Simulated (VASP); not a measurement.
Given:

```
CELL_PARAMETERS angstrom
      5.54087     0.00000     0.00000
      0.00000     3.08168     0.00000
      0.00000     0.00000     6.38834
ATOMIC_POSITIONS crystal
  Si 0.18366 0.25000 0.44366
  Si 0.81634 0.75000 0.55634
  Si 0.31634 0.75000 0.94366
  Si 0.68366 0.25000 0.05634
  Rh 0.00216 0.25000 0.79735
  Rh 0.99784 0.75000 0.20265
  Rh 0.49784 0.75000 0.29735
  Rh 0.50216 0.25000 0.70265
```

Calculation: r2SCAN meta-GGA, VASP's PBE PAW potentials (set 64) (plane waves; VASP). Settings: 400 eV cut-off, 6×11×6 Γ-centred mesh, tetrahedra with Blöchl corrections, potentials Si Rh_pv.

Question: What does the run give for the energy per atom (σ→0), band gap (over mesh and band path) with the smallest direct gap where there is one?

Answer: 
```
Property                                                              Result
----------------------------------  ----------------------------------------
band gap (over mesh and band path)  none (metal, semimetal or under 0.01 eV)
energy per atom (σ→0)                                -1669.0 kJ/mol of atoms
```

The absolute energy has meaning only against runs of the same code, potentials and settings.

The structure comes from a computed database's SiRh entry (Pnma); how it stands against other phases isn't given here. It was relaxed first.
